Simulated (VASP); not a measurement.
A convergence study with VASP on Re (hcp): one setting is varied, all else stays as given below, so the limit is that of these other settings. The cell's lengths are 1 % over those of the tabulated start and one atom is moved, so it is off equilibrium.

```xyz
2
Lattice="1.3938 -2.4141 0.0000 1.3938 2.4141 0.0000 0.0000 0.0000 4.5046" Properties=species:S:1:pos:R:3 pbc="T T T"
Re     1.3938     0.8047     1.1261
Re     1.4544    -0.8047     3.3784
```

Method: PBE GGA, VASP's PBE PAW potentials (set 64) (plane waves; VASP). The tightest run used: 650 eV cut-off, 17×17×9 Γ-centred mesh, first-order Methfessel-Paxton smearing of 0.10 eV, potentials Re.

Problem. The settings run are ENCUT = 150; ENCUT = 200; ENCUT = 250; ENCUT = 300; ENCUT = 350; ENCUT = 400; ENCUT = 450; ENCUT = 500; ENCUT = 550; ENCUT = 600; ENCUT = 650. From which on does the stress (every component) stay within 0.5 GPa of the tightest run?

Solution. From ENCUT = 400 on: it is off by 0.14 there and by no more than 0.5 in any finer run, while ENCUT = 350 is off by 0.89.
```
setting      E (eV/atom)  pressure (GPa)  largest force (eV/Å)  plane waves  difference judged (GPa)
-----------  -----------  --------------  --------------------  -----------  -----------------------
ENCUT = 150      -9.8465         -227.49                 0.094          135                   223.49
ENCUT = 200     -12.3746          -20.47                 0.258          214                    15.81
ENCUT = 250     -12.3786           -6.90                 0.273          287                     1.78
ENCUT = 300     -12.3995           -7.23                 0.272          373                     2.06
ENCUT = 350     -12.4140           -6.08                 0.277          472                     0.89
ENCUT = 400     -12.4174           -5.34                 0.278          568                     0.14
ENCUT = 450     -12.4177           -5.27                 0.278          673                     0.06
ENCUT = 500     -12.4183           -5.35                 0.278          782                     0.15
ENCUT = 550     -12.4192           -5.33                 0.279          905                     0.12
ENCUT = 600     -12.4198           -5.24                 0.279         1038                     0.05
ENCUT = 650     -12.4199           -5.21                 0.279         1164                     0.00
```

Left out are rungs that failed or repeat a setting and relaxations that didn't move; long series are thinned to 24 rows.

The compound is Re in the hcp structure. The cell was not relaxed at this level, it is distorted from the ideal structure.
